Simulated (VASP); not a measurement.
# GaF: band structure with LAK

GaF:

```
Ga F
1.0
     0.00000    2.57696    2.57696
     2.57696    0.00000    2.57696
     2.57696    2.57696    0.00000
Ga F
1 1
Cartesian
  1.2885 1.2885 1.2885
  0.0000 0.0000 0.0000
```

The cell was built by a generator and needn't be a form met in nature.

| Property | Result |
| --- | --- |
| Program | VASP 6.6.1 |
| Task | band structure |
| Functional | LAK |
| Potentials or basis | VASP PAW PBE potentials, release 64 (Ga_d, F) |
| Cutoff | 520 eV |
| k mesh | 9 × 9 × 9 |
| Occupations | fermi-dirac, width 0.05 eV |
| Spin | no spin polarisation |
| Further INCAR settings | ALGO = Normal; EDIFF = 1e-06 |

```
Pressure                : 16.0 GPa
Band gap on the k mesh  : 1.28 eV, direct
Band gap along the path : 1.06 eV, direct
```

Levels at the corners of the path, in eV from the valence-band top:
| point | band 7 | band 8 | band 9 | band 10 | band 11 | band 12 | band 13 | band 14 |
| --- | --- | --- | --- | --- | --- | --- | --- | --- |
| Γ | -6.04 | -6.04 | -6.04 | -5.42 | 7.01 | 7.01 | 7.01 | 11.83 |
| X | -8.08 | -6.69 | -6.69 | 0.00 | 1.06 | 6.62 | 6.62 | 6.94 |
| X | -8.08 | -6.69 | -6.69 | 0.00 | 1.06 | 6.62 | 6.62 | 6.94 |
| W | -7.91 | -6.93 | -6.81 | -0.01 | 2.40 | 4.38 | 5.25 | 10.36 |
| W | -7.91 | -6.93 | -6.81 | -0.01 | 2.40 | 4.38 | 5.25 | 10.36 |
| K | -7.96 | -7.03 | -6.55 | -0.15 | 2.01 | 4.33 | 6.73 | 8.91 |
| K | -7.96 | -7.03 | -6.55 | -0.15 | 2.01 | 4.33 | 6.73 | 8.91 |
| Γ | -6.04 | -6.04 | -6.04 | -5.42 | 7.01 | 7.01 | 7.01 | 11.83 |
| Γ | -6.04 | -6.04 | -6.04 | -5.42 | 7.01 | 7.01 | 7.01 | 11.83 |
| L | -8.28 | -6.27 | -6.27 | -1.63 | 1.88 | 6.90 | 6.90 | 11.33 |
| L | -8.28 | -6.27 | -6.27 | -1.63 | 1.88 | 6.90 | 6.90 | 11.33 |
| U | -7.96 | -7.03 | -6.55 | -0.15 | 2.01 | 4.33 | 6.73 | 8.91 |
| U | -7.96 | -7.03 | -6.55 | -0.15 | 2.01 | 4.33 | 6.73 | 8.91 |
| W | -7.91 | -6.93 | -6.81 | -0.01 | 2.40 | 4.38 | 5.25 | 10.36 |
| W | -7.91 | -6.93 | -6.81 | -0.01 | 2.40 | 4.38 | 5.25 | 10.36 |
| L | -8.28 | -6.27 | -6.27 | -1.63 | 1.88 | 6.90 | 6.90 | 11.33 |
| L | -8.28 | -6.27 | -6.27 | -1.63 | 1.88 | 6.90 | 6.90 | 11.33 |
| K | -7.96 | -7.03 | -6.55 | -0.15 | 2.01 | 4.33 | 6.73 | 8.91 |
| U | -7.96 | -7.03 | -6.55 | -0.15 | 2.01 | 4.33 | 6.73 | 8.91 |
| X | -8.08 | -6.69 | -6.69 | 0.00 | 1.06 | 6.62 | 6.62 | 6.94 |

It took 75 s on 1 thread of Intel(R) Xeon(R) 6975P-C (Granite Rapids), with other jobs on the host, peak memory 0.18 GiB.

Caveat: so large a pressure means that the cell lies far from this level's equilibrium, or that cutoff or potentials fall short; the potentials were made for another functional, which shifts forces and pressure; the mesh misses the band edges, which the band path finds closer together.
